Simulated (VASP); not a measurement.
OSZICAR of a VASP run on Ge4Si4 (ordered alloy cell):

### OSZICAR
```
       N       E                     dE             d eps       ncg     rms          rms(c)
DAV:   1     0.852745564268E+03    0.85275E+03   -0.26891E+04  4626   0.313E+03
DAV:   2     0.135597866593E+03   -0.71715E+03   -0.69068E+03  3612   0.958E+02
DAV:   3    -0.250300426117E+02   -0.16063E+03   -0.15272E+03  3968   0.232E+02
DAV:   4    -0.396152831310E+02   -0.14585E+02   -0.14331E+02  4258   0.801E+01
DAV:   5    -0.400979109951E+02   -0.48263E+00   -0.47906E+00  4226   0.157E+01    0.794E+00
DAV:   6    -0.397880316443E+02    0.30988E+00   -0.37069E-01  4878   0.343E+00    0.471E+00
DAV:   7    -0.396271313693E+02    0.16090E+00   -0.34982E-01  4112   0.288E+00    0.503E-01
DAV:   8    -0.396318386209E+02   -0.47073E-02   -0.33996E-02  4182   0.156E+00    0.365E-01
DAV:   9    -0.396336898285E+02   -0.18512E-02   -0.46328E-03  4410   0.334E-01    0.169E-01
DAV:  10    -0.396345613276E+02   -0.87150E-03   -0.81170E-04  4056   0.185E-01    0.678E-02
DAV:  11    -0.396348735292E+02   -0.31220E-03   -0.33361E-04  3938   0.735E-02    0.233E-02
DAV:  12    -0.396348923702E+02   -0.18841E-04   -0.29591E-05  3300   0.219E-02    0.857E-03
DAV:  13    -0.396348937130E+02   -0.13428E-05   -0.32780E-06  3446   0.126E-02    0.242E-03
DAV:  14    -0.396348937463E+02   -0.33340E-07   -0.40515E-07  2496   0.425E-03
   1 F= -.39634894E+02 E0= -.39634892E+02  d E =-.333922E-05  mag=     0.0000    -0.0000     0.0000
```

Task: Which electronic solver shows in the log?

Result: It is blocked Davidson (ALGO = Normal, or the opening steps of other solvers). The INCAR had ALGO = Normal.

Task: How was spin treated?

Result: With non-collinear spinors: mag has three components.

Task: Can the final energy be trusted as converged?

Result: The calculation finished and met its thresholds. It stopped with EDIFF = 1E-6, NELM = 100 (PBE GGA with spin-orbit coupling, plane waves, VASP's PBE PAW potentials (set 64)).
